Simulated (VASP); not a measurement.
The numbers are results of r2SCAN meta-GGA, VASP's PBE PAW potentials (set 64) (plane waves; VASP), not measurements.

The input files of a VASP run:

KPOINTS:
```
Automatic mesh
0
Gamma
7 7 4
0 0 0
```

### INCAR
```
# general
SYSTEM =PtS2
PREC   =Accurate
ENCUT  =520
LREAL  =F
LASPH  =T

# electronic loop
EDIFF  =1E-6
NELM   =100
ALGO   =Normal
LMAXMIX=6
LMIXTAU=T

# smearing
ISMEAR =0
SIGMA  =0.05

# functional
METAGGA=R2SCAN

# ions
IBRION =2
NSW    =60
ISIF   =3
EDIFFG =-0.02

# output
LWAVE  =F
LCHARG =F
```

### POSCAR
```
PtS2
1.0
  1.7826102460  -3.0875715882   0.0000000000
  1.7826102460   3.0875715882   0.0000000000
  0.0000000000   0.0000000000   4.8186443933
Pt S
1 2
direct
  0.0000000000   0.0000000000   0.0000000000
  0.3333330000   0.6666670000   0.2483778028
  0.6666670000   0.3333330000   0.7516221972
```

POTCAR, in this order: Pt S (PBE.64 set). Program: vasp_std.

Energy and stress use the plane-wave basis of the starting cell.

Problem. Predict the energy per atom (σ→0), volume per atom.

Solution. 
The energy per atom (σ→0) comes out as -22.957 eV/atom. The volume per atom comes out as 20.32 Å^3/atom.

File OSZICAR:
```
...
       N       E                     dE             d eps       ncg     rms          rms(c)
DAV:   1    -0.688705910401E+02   -0.46899E-03   -0.12281E-02   840   0.955E-01    0.138E-01
DAV:   2    -0.688702090680E+02    0.38197E-03   -0.15590E-03   924   0.472E-01    0.861E-02
DAV:   3    -0.688701642752E+02    0.44793E-04   -0.81347E-05   980   0.102E-01    0.384E-02
DAV:   4    -0.688701451409E+02    0.19134E-04   -0.11833E-04   952   0.683E-02    0.161E-02
DAV:   5    -0.688701542106E+02   -0.90697E-05   -0.79062E-06   945   0.273E-02    0.155E-02
DAV:   6    -0.688701547596E+02   -0.54896E-06   -0.83991E-07   665   0.725E-03
  19 F= -.68870155E+02 E0= -.68870155E+02  d E =-.149359E-03
```

The compound is PtS2 in the 1T layered structure. This run relaxes it. Symmetry was kept, so distortions that lower it aren't found. The start is the result of an earlier pass. The cell still grows a lot, from 53.0 to 61.0 Å^3, while the basis stays that of the starting cell, so the volume is provisional until a fresh run from the final cell confirms it. No dispersion correction was used, and the spacing between the layers depends on it.
